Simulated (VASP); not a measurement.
These are r2SCAN meta-GGA with spin-orbit coupling, VASP's PBE PAW potentials (set 64) (plane waves; VASP 6.6.1) values and carry that method's errors.

VASP input:

INCAR:
```
SYSTEM = Gd
PREC = Accurate
ENCUT = 400
EDIFF = 1E-6
NELM = 100
ALGO = Normal
LREAL = .FALSE.
LASPH = .TRUE.
ISMEAR = 0
SIGMA = 0.05
METAGGA = R2SCAN
LMIXTAU = .TRUE.
LMAXMIX = 6
LWAVE = .FALSE.
LCHARG = .FALSE.
LSORBIT = .TRUE.
MAGMOM = 0 0 0 0 0 0
GGA_COMPAT = .FALSE.
```

File KPOINTS:
```
Automatic mesh
0
Gamma
10 10 6
0 0 0
```

**KPOINTS_OPT**
```
k-points along high-symmetry lines
5
Line-mode
Reciprocal
  0.000000   0.000000   0.000000 ! GAMMA
  0.000000   0.500000   0.000000 ! M

  0.000000   0.500000   0.000000 ! M
 -0.333333   0.666667   0.000000 ! K

 -0.333333   0.666667   0.000000 ! K
  0.000000   0.000000   0.000000 ! GAMMA

  0.000000   0.000000   0.000000 ! GAMMA
  0.000000   0.000000   0.500000 ! A

  0.000000   0.000000   0.500000 ! A
  0.000000   0.500000   0.500000 ! L

  0.000000   0.500000   0.500000 ! L
 -0.333333   0.666667   0.500000 ! H

 -0.333333   0.666667   0.500000 ! H
  0.000000   0.000000   0.500000 ! A

  0.000000   0.500000   0.500000 ! L
  0.000000   0.500000   0.000000 ! M

 -0.333333   0.666667   0.500000 ! H
 -0.333333   0.666667   0.000000 ! K
```

**POSCAR**
```
Gd
1
    1.8481912989    -3.2011610043     0.0000000000
    1.8481912989     3.2011610043     0.0000000000
   -0.0000000000    -0.0000000000     5.6398706988
Gd
2
Direct
  0.3333330000   0.6666670000   0.2500000000
  0.6666670000   0.3333330000   0.7500000000
```

POTCAR, in this order: Gd_3 (PBE.64 set). Program: vasp_ncl.

What VASP printed:

OSZICAR:
```
       N       E                     dE             d eps       ncg     rms          rms(c)
DAV:   1     0.236061269886E+01    0.23606E+01   -0.78159E+03  2928   0.106E+03
DAV:   2    -0.607332196512E+02   -0.63094E+02   -0.61341E+02  3106   0.279E+02
DAV:   3    -0.641800011737E+02   -0.34468E+01   -0.32495E+01  4064   0.389E+01
DAV:   4    -0.643274319850E+02   -0.14743E+00   -0.14593E+00  3864   0.602E+00
DAV:   5    -0.643345184390E+02   -0.70865E-02   -0.70765E-02  4560   0.108E+00    0.287E+01
DAV:   6    -0.614964210204E+02    0.28381E+01   -0.38940E-01  3616   0.643E+00    0.157E+01
DAV:   7    -0.608117574077E+02    0.68466E+00   -0.47770E-01  3296   0.662E+00    0.580E+00
DAV:   8    -0.614489708080E+02   -0.63721E+00   -0.21196E-01  3516   0.277E+00    0.198E+00
DAV:   9    -0.617140287041E+02   -0.26506E+00   -0.11016E-01  3636   0.283E+00    0.167E+00
DAV:  10    -0.617146562986E+02   -0.62759E-03   -0.66985E-03  4280   0.484E-01    0.166E+00
DAV:  11    -0.617004841858E+02    0.14172E-01   -0.12522E-02  3150   0.963E-01    0.857E-01
DAV:  12    -0.617153613092E+02   -0.14877E-01   -0.34409E-02  3018   0.170E+00    0.861E-01
DAV:  13    -0.617159094532E+02   -0.54814E-03   -0.13497E-03  3264   0.283E-01    0.986E-01
DAV:  14    -0.617158875594E+02    0.21894E-04   -0.41359E-05  4290   0.338E-02    0.952E-01
DAV:  15    -0.617158945355E+02   -0.69761E-05   -0.22522E-05  3354   0.408E-02    0.922E-01
DAV:  16    -0.617159380290E+02   -0.43494E-04   -0.91901E-05  3062   0.792E-02    0.889E-01
DAV:  17    -0.617159389669E+02   -0.93793E-06   -0.18857E-06  3162   0.117E-02
   1 F= -.61715939E+02 E0= -.61714166E+02  d E =-.354508E-02  mag=     0.0000     0.0000     0.0000
       N       E                     dE             ncg
```

### OUTCAR
```
------------------------ aborting loop because EDIFF is reached ----------------------------------------
  FORCE on cell =-STRESS in cart. coord.  units (eV):
  Direction    XX          YY          ZZ          XY          YZ          ZX
  --------------------------------------------------------------------------------------
  Total       -0.3146567     -0.3146567     -0.2882898      0.0000000      0.0000000      0.0000000
  in kB       -7.5542963     -7.5542952     -6.9212776      0.0000000      0.0000000      0.0000000
  external PRESSURE =      -7.3432897 kB  Pullay stress =       0.0000000 kB
  volume of cell :       66.73
      direct lattice vectors                 reciprocal lattice vectors
     1.848191299 -3.201161004  0.000000000     0.270534766 -0.156193331  0.000000000
     1.848191299  3.201161004  0.000000000     0.270534766  0.156193331  0.000000000
     0.000000000  0.000000000  5.639870699     0.000000000  0.000000000  0.177309029
 POSITION                                       TOTAL-FORCE (eV/Angst)
 -----------------------------------------------------------------------------------
      1.84819      1.06706      1.40997        -0.000000     -0.000000     -0.000000
      1.84819     -1.06706      4.22990         0.000000      0.000000      0.000000
 -----------------------------------------------------------------------------------
    total drift:                               -0.000005      0.000000      0.000000
  FREE ENERGIE OF THE ION-ELECTRON SYSTEM (eV)
  ---------------------------------------------------
  free  energy   TOTEN  =       -61.7159389669 eV

  energy  without entropy=      -61.7123938908  energy(sigma->0) =      -61.71416643

 Ion:    1  E_soc:     -0.5013366

 Ion:    2  E_soc:     -0.5013366
```
(Selected blocks of OUTCAR.)

The 4f electrons are frozen in the core of the lanthanide potential, so 4f levels and their magnetism are missing. The run is of a non-magnetic metal (all starting moments zero), while real Gd is a ferromagnetic metal at low temperature.

The compound is Gd in the hcp structure. It was relaxed first.
